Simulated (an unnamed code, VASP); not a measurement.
# Al2O3 (amorphous Al2O3): VASP beside the unnamed code, part 2 of 2

Aim: how closely do two programs agree when they are given the same cell, functional and k mesh? Of the first pair: The structure shown is the start of the unnamed-code relaxation below; VASP solves that cell, so the two are compared at the walk's first step.

VASP 6.6.1 and the unnamed code.

So far. Step 3 (VASP: single point, PBE, start cell, pair 1): The run ends at a pressure of 1.55 GPa, with forces up to 1.4 eV/Å.

### 4. Differences

Known differences besides the potentials themselves: fixed occupations in the unnamed code, narrow Gaussian smearing in VASP; the cutoff is 420 eV in the unnamed code and 520 eV in VASP (PREC = Accurate, projectors in real space). Total energies have different zeros and are not compared.

Forces on 10 of the 155 atoms, those with the largest forces and the largest differences (eV/Å; atoms numbered as in POSCAR):

| atom | unnamed code x, y, z | VASP x, y, z |
| --- | --- | --- |
| Al6 | 0.248, 0.033, -0.010 | 0.220, 0.059, -0.028 |
| Al18 | 0.311, -0.300, 0.071 | 0.287, -0.300, 0.107 |
| Al25 | 0.281, -0.327, 0.444 | 0.247, -0.310, 0.474 |
| O80 | -0.122, -0.067, -1.307 | -0.107, -0.074, -1.337 |
| O89 | 1.075, 0.003, -0.742 | 1.094, 0.001, -0.754 |
| O111 | -0.190, -1.042, -0.387 | -0.194, -1.059, -0.393 |
| O120 | -1.219, -0.137, 0.151 | -1.240, -0.139, 0.160 |
| O125 | 0.450, 0.413, 1.225 | 0.457, 0.415, 1.239 |
| O126 | -0.048, 0.921, 0.694 | -0.064, 0.933, 0.704 |
| O133 | -0.159, -1.014, -0.492 | -0.159, -1.022, -0.496 |

The forces differ by 12 meV/Å r.m.s., which is 3.2 % of the r.m.s. force of 0.382 eV/Å (both taken over all components).

### 5. The unnamed code: relaxation, PBE

This run makes the geometry at which the two programs are then compared.

The structure compared here is the end of the unnamed-code relaxation.

This is the run of step 2 again, met here at its other cell.

### 6. VASP: single point, PBE, relaxed atoms in a fixed cell, pair 2

The same cell, functional and mesh now go to VASP, with its own data sets.

Contents of INCAR:

```
SYSTEM = Al2O3
PREC = Accurate
ENCUT = 520
EDIFF = 1E-06
NELM = 120
ISMEAR = 0
SIGMA = 0.01
LREAL = Auto
ALGO = Normal
GGA = PE
NBANDS = 480
LORBIT = 11
LWAVE = .FALSE.
LCHARG = .FALSE.
ISIF = 2
LASPH = .TRUE.
GGA_COMPAT = .FALSE.
EFERMI = MIDGAP
```

Contents of POSCAR:

```
Al2O3
1.0
   12.4819000000      0.0000000000      0.0000000000
    0.0000000000     12.4819000000      0.0000000000
    0.0000000000      0.0000000000     12.4819000000
Al O
62 93
Direct
    0.3060900000      0.6718000000      0.0171100000
    0.8551300000      0.9289300000      0.4657200000
    0.1911500000      0.5904400000      0.8129400000
    0.4377000000      0.8777400000      0.5297300000
    0.0303300000      0.7547600000      0.6901000000
    0.5649700000      0.3483600000      0.9481700000
    0.9443500000      0.8436300000      0.9000100000
    0.0579800000      0.5823700000      0.4874400000
    0.2597700000      0.2444800000      0.4176300000
    0.8244600000      0.2233300000      0.2329000000
    0.4289400000      0.9261600000      0.2599700000
    0.6306900000      0.7035100000      0.5771600000
    0.1895500000      0.0624600000      0.1865100000
    0.2040800000      0.2202800000      0.9798300000
    0.4482500000      0.4337300000      0.4968000000
    0.0754900000      0.3165500000      0.5652300000
    0.3207900000      0.0111000000      0.9730800000
    0.9400300000      0.0211600000      0.1635100000
    0.1891600000      0.8520100000      0.5303600000
    0.7896400000      0.8781500000      0.7386300000
    0.6116400000      0.5460800000      0.3516800000
    0.5861500000      0.7280900000      0.7855000000
    0.6279300000      0.3071200000      0.3483600000
    0.4033700000      0.6587800000      0.2431900000
    0.7452300000      0.9315300000      0.0196400000
    0.2721400000      0.0054400000      0.3942200000
    0.0442100000      0.1673100000      0.7641700000
    0.4653000000      0.1974400000      0.4781100000
    0.0884100000      0.4262000000      0.2897300000
    0.2380800000      0.1118000000      0.6178300000
[... 119 atom lines left out ...]
    0.8189500000      0.4108100000      0.4976900000
    0.7001200000      0.3813000000      0.9183400000
    0.6042100000      0.3566700000      0.2231900000
    0.0776800000      0.5091400000      0.8127900000
    0.7451700000      0.6019800000      0.5896000000
    0.3290500000      0.1556000000      0.9396200000
```

Contents of KPOINTS:

```
Automatic mesh
0
Gamma
1 1 1
0 0 0
```

Potentials, in the order of the species: Al and O (PBE family, release 64).

Command:

```bash
export OMP_NUM_THREADS=3
mpirun -np 1 vasp_gam
```

Numbers of over 12 decimals in the logs are rounded to 6 here.

What it wrote:

```text
[... set-up lines as in an earlier step ...]
 entering main loop
       N       E                     dE             d eps       ncg     rms          rms(c)
DAV:   1     0.635806983973E+04    0.63581E+04   -0.42700E+05   976   0.150E+03
DAV:   2    -0.695321046574E+03   -0.70534E+04   -0.68080E+04  1176   0.356E+02
DAV:   3    -0.129882137582E+04   -0.60350E+03   -0.59914E+03  1120   0.110E+02
DAV:   4    -0.131091826712E+04   -0.12097E+02   -0.12043E+02  1144   0.170E+01
[...]
DAV:  16    -0.113775092620E+04    0.15766E-05   -0.13243E-04  1112   0.328E-02    0.167E-02
DAV:  17    -0.113775092534E+04    0.85901E-06   -0.55995E-05  1160   0.143E-02    0.944E-03
DAV:  18    -0.113775092525E+04    0.90735E-07   -0.88766E-06  1120   0.515E-03
   1 F= -.11377509E+04 E0= -.11377509E+04  d E =0.000000E+00
```

Hardware: 1 × NVIDIA H100 80GB HBM3 (shared with other runs) with 1 MPI rank × 3 threads of AMD EPYC 7R13 (Zen 3), shared host.

From OUTCAR (step 6):

```text
  Total      -33.6605417    -23.5025010    -17.0316802      1.1514580     -9.1104173    -11.3513841
  in kB      -27.7325361    -19.3634423    -14.0322069      0.9486731     -7.5059689     -9.3522758
  external PRESSURE =     -20.3760618 kB  Pullay stress =       0.0000000 kB

  FREE ENERGIE OF THE ION-ELECTRON SYSTEM (eV)
  ---------------------------------------------------
  free  energy   TOTEN  =     -1137.7509252524 eV

  energy  without entropy=    -1137.7509252524  energy(sigma->0) =    -1137.75092525

[... 1 part as in an earlier step ...]

[... 2 further parts left out ...]
[key lines of the parts left out:]
E-fermi :   4.4510
```

The run ends at a pressure of -2.04 GPa, with forces up to 0.051 eV/Å.

### 7. Differences

The two programs side by side:

| quantity | unnamed code | VASP | difference |
| --- | --- | --- | --- |
| gap on the k mesh (eV) | 3.064 | 3.052 | +0.012 |

The largest component of a force difference here is 35 meV/Å. A gap on the mesh is an upper bound, since the band edges may lie between its points.

### 8. Summary of results

```
r.m.s. force difference (single point, PBE, start cell, pair 1)                            : 3.2 % of the r.m.s. force
difference in gap on the k mesh (single point, PBE, relaxed atoms in a fixed cell, pair 2) : 0.012 eV
r.m.s. force difference (single point, PBE, relaxed atoms in a fixed cell, pair 2)         : 11 meV/Å
```

The r.m.s. force difference is 3.2 % of the r.m.s. force (single point, PBE, start cell, pair 1), beyond the 3 % picked in this series as the mark of a large difference. What causes the difference of the single point, PBE, start cell, pair 1 pair stays open here. Such differences can come from data sets, numerical settings and the points named under the comparisons, not from the functional's error against experiment.

[Lines on the potential files, build, host, timing and source positions are cut from VASP's logs without a mark.]

[Logs are printed without paths, hosts, clocks, repeated set-up lines and the standing remarks that a program may print on its own settings, such as how far it seeks lower states.]

[Hosts, paths, dates, database ids (printed as entryN), source tags and the programs' standing remarks are cut or masked in the printed files.]

[VASP runs that did not converge can be left out without a line of their own.]
